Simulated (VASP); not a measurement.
OSZICAR of a VASP run on ZnSe (zinc blende):

**OSZICAR**
```
       N       E                     dE             d eps       ncg     rms          rms(c)
DAV:   1     0.787187685690E+02    0.78719E+02   -0.79400E+03  2600   0.133E+03
DAV:   2    -0.135211955560E+01   -0.80071E+02   -0.76590E+02  2810   0.250E+02
DAV:   3    -0.621981669842E+01   -0.48677E+01   -0.48494E+01  3180   0.641E+01
DAV:   4    -0.626229891874E+01   -0.42482E-01   -0.42473E-01  2900   0.647E+00
DAV:   5    -0.626252646738E+01   -0.22755E-03   -0.22754E-03  3135   0.451E-01    0.519E+00
DAV:   6    -0.598683604247E+01    0.27569E+00   -0.70392E-01  3839   0.299E+01    0.390E+00
DAV:   7    -0.596866562732E+01    0.18170E-01   -0.20505E-01  2815   0.457E+00    0.162E+00
DAV:   8    -0.596878336705E+01   -0.11774E-03   -0.44162E-03  3582   0.722E-01    0.493E-01
DAV:   9    -0.596899826640E+01   -0.21490E-03   -0.12034E-03  2850   0.312E-01    0.689E-02
DAV:  10    -0.596908579167E+01   -0.87525E-04   -0.15084E-04  2995   0.121E-01    0.192E-02
DAV:  11    -0.596909749882E+01   -0.11707E-04   -0.32853E-05  2959   0.606E-02    0.616E-03
DAV:  12    -0.596909875244E+01   -0.12536E-05   -0.39666E-06  3050   0.188E-02    0.410E-03
DAV:  13    -0.596909875201E+01    0.43110E-09   -0.57972E-07  1930   0.802E-03
   1 F= -.59690988E+01 E0= -.59690988E+01  d E =-.350065E-17
```

Task: Which electronic solver shows in the log?

Result: It is blocked Davidson (ALGO = Normal, or the opening steps of other solvers). The INCAR had ALGO = Normal.

Task: Can the final energy be trusted as converged?

Result: The run converged. It stopped with EDIFF = 1E-6, NELM = 100 (PBE GGA, plane waves, VASP's PBE PAW potentials (set 64)).

The compound is ZnSe in the zinc blende structure. The cell is strained away from cubic (face-centred orthorhombic) and was not relaxed at this level, and atoms are displaced from their ideal sites, so the energy is not that of ideal zinc blende.
